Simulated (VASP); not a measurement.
VASP runs on Pb (fcc) share one base input (PBE GGA, plane waves, VASP's PBE PAW potentials (set 64)) and change the settings named in each case.

KPOINTS:
```
Automatic mesh
0
Gamma
11 11 11
0 0 0
```

File POSCAR:
```
Pb
1
    0.0000000000     2.4750000000     2.4750000000
    2.4750000000     0.0000000000     2.4750000000
    2.4750000000     2.4750000000     0.0000000000
Pb
1
Direct
  0.0000000000   0.0000000000   0.0000000000
```

INCAR:
```
SYSTEM  =  Pb
PREC  =  Accurate; ENCUT  =  400; LREAL  =  .False.
LASPH  =  .True.
EDIFF  =  1E-6; NELM  =  100; ALGO  =  Normal
LMAXMIX  =  4
ISMEAR  =  1; SIGMA  =  0.1
GGA  =  PE
ISIF  =  2
LWAVE  =  .False.; LCHARG  =  .False.
```

POTCAR, in this order: Pb_d (PBE.64 set). Program: vasp_std.

```tsv
change	pressure (GPa)	electronic steps
base run	2.20	11
AMIX = 0.2, BMIX = 3.0, IMIX = 1	1.91	37
AMIX = 0.6, BMIX = 1.0, IMIX = 4	2.21	10
AMIX = 0.05, BMIX = 3.0, IMIX = 4	2.01	11
AMIX = 0.2, BMIX = 1.0, IMIX = 4	2.22	11
AMIX = 0.1, BMIX = 0.0001, IMIX = 4	2.18	12
```
Mixing settings change only the path to self-consistency, not the converged pressure. The spread in pressure is error left in the density when the energy criterion (EDIFF = 1E-6) stops the run, so pressures need a tighter EDIFF.

Unless said otherwise, spin-orbit coupling is left out, though it shifts the bands of the heavy elements here.

Left out are runs that ran out of time, are held back, or changed the cell or the kind of run, fixed moments of cells without a moment, rows past the twelfth, gaps on odd meshes, pressures of charged cells and columns that move by less than the noise.

The compound is Pb in the fcc structure. The cell was not relaxed at this level.
